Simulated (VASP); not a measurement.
PbO$_{2}$ (rutile) is relaxed at rising pressure, each step from the one before. Symmetry mostly holds the structure type, and other phases were not tried. From 30 GPa on, the mesh is denser and the smearing is first-order Methfessel–Paxton of 0.1 eV, which can leave a small step in the series.

Input:

```xyz
6
Lattice="5.0712 0.0000 0.0000 0.0000 5.0712 0.0000 0.0000 0.0000 3.4494" Properties=species:S:1:pos:R:3 pbc="T T T"
Pb     0.0000     0.0000     0.0000
Pb     2.5356     2.5356     1.7247
O      1.5614     1.5614     0.0000
O      4.0970     0.9742     1.7247
O      0.9742     4.0970     1.7247
O      3.5099     3.5099     0.0000
```

Method: PBE GGA, VASP's PBE PAW potentials (set 64) (plane waves; VASP 6.6.1). Numerical set-up: 620 eV cut-off, 5×5×7 Γ-centred mesh, Gaussian smearing of 0.050 eV (mesh and smearing up to 20 GPa), potentials Pb_d O.

Unless said otherwise, spin-orbit coupling is left out, though it shifts the bands of the heavy elements here.

```tsv
P (GPa)	V (Å³/atom)	H − H(0) (eV/atom)	space group	k-mesh
0	14.79	0.000	P4_2/mnm	5×5×7
5	14.22	0.454	P4_2/mnm	5×5×7
10	(withheld)	(withheld)	P4_2/mnm	5×5×7
20	13.03	1.726	P4_2/mnm	5×5×7
30	(withheld)	(withheld)	P4_2/mnm	7×7×9
45	11.80	3.659	P4_2/mnm	7×7×9
```

Question: What belongs in the gaps?

Answer: 
- 10, V (Å³/atom): 13.76
- 10, H − H(0) (eV/atom): 0.891
- 30, V (Å³/atom): 12.46
- 30, H − H(0) (eV/atom): 2.523

Pressures at which the relaxation failed are left out.

The compound is PbO2 in the rutile structure.
